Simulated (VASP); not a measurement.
Here is the system:

```xyz
2
Lattice="0.0000 2.4677 2.4677 2.4677 0.0000 2.4677 2.4677 2.4677 0.0000" Properties=species:S:1:pos:R:3 pbc="T T T"
Eu     0.0000     0.0000     0.0000
O      2.4677     2.4677     2.4677
```

These are r2SCAN meta-GGA, VASP's PBE PAW potentials (set 64) (plane waves; VASP) values and carry that method's errors. Numerical set-up: 520 eV cut-off, 12×12×12 Γ-centred mesh, Gaussian smearing of 0.010 eV, potentials Eu_2 O.

The 4f electrons are frozen in the core of the lanthanide potential, so 4f levels, which can set the real gap, and their magnetism are missing.

The job: EuO (rock salt), 2 atoms, r2SCAN, optics run with many empty bands, 520 eV, 12×12×12 Γ-centred mesh. Roughly how much core time does it take on a busy server core?

About 4 core-minutes (one run on a shared machine, a rough figure). It had 72 irreducible k-points, 33 bands, up to 869 plane waves and 22 electronic steps.

The compound is EuO in the rock salt structure. It was relaxed first, which changed the volume by -11 %.
